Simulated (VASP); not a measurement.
# Mg3Sb2 (space group P-3m1): computed properties

These are LDA (Ceperley-Alder, Perdew-Zunger), VASP's LDA PAW potentials (set 64) (plane waves; VASP 6.6.1) values and carry that method's errors.

- space group = P-3m1 (164)
- cell = a = b = 4.5029 Å, c = 7.1033 Å, α = β = 90.00°, γ = 120.00°
- volume per atom = 24.95 Å³/atom
- band gap (over mesh and band path) = 0.14 eV
- smallest direct gap (over mesh and band path) = 1.19 eV
- band-edge character without spin-orbit coupling = indirect, Γ to K
- band gap with spin-orbit coupling = none (metallic)
- density = 4.21 g/cm³
- optical Γ-point spectrum = 76 (×2), 119, 137 (×2), 153, 222, 227 (×2), 247 (×2), 251 cm⁻¹

Mg3Sb2 has the trigonal space group P-3m1 (No. 164), Pearson symbol hP5. Conventional cell: a = 4.503 Å, b = 4.503 Å, c = 7.103 Å, α = 90.00°, β = 90.00°, γ = 120.00°. Mg1 on 1a has 6 Sb at 3.049 Å (octahedral). Mg2 on 2d is coordinated by 4 Sb at 2.792–2.902 Å (tetrahedral). Sb on 2d sees 4 Mg at 2.792–2.902 Å and 3 Mg at 3.049 Å. (Neighbours: up to the widest gap in distance over summed covalent radii, below 1.35, at either atom; cation-cation and far metal-metal contacts left out.)

Unless said otherwise, spin-orbit coupling is left out, though it shifts the bands of the heavy elements here.

The structure comes from a computed database's Mg3Sb2 entry (P-3m1); how it stands against other phases isn't given here. It was relaxed first. Symmetry was kept, so distortions that lower it aren't found.
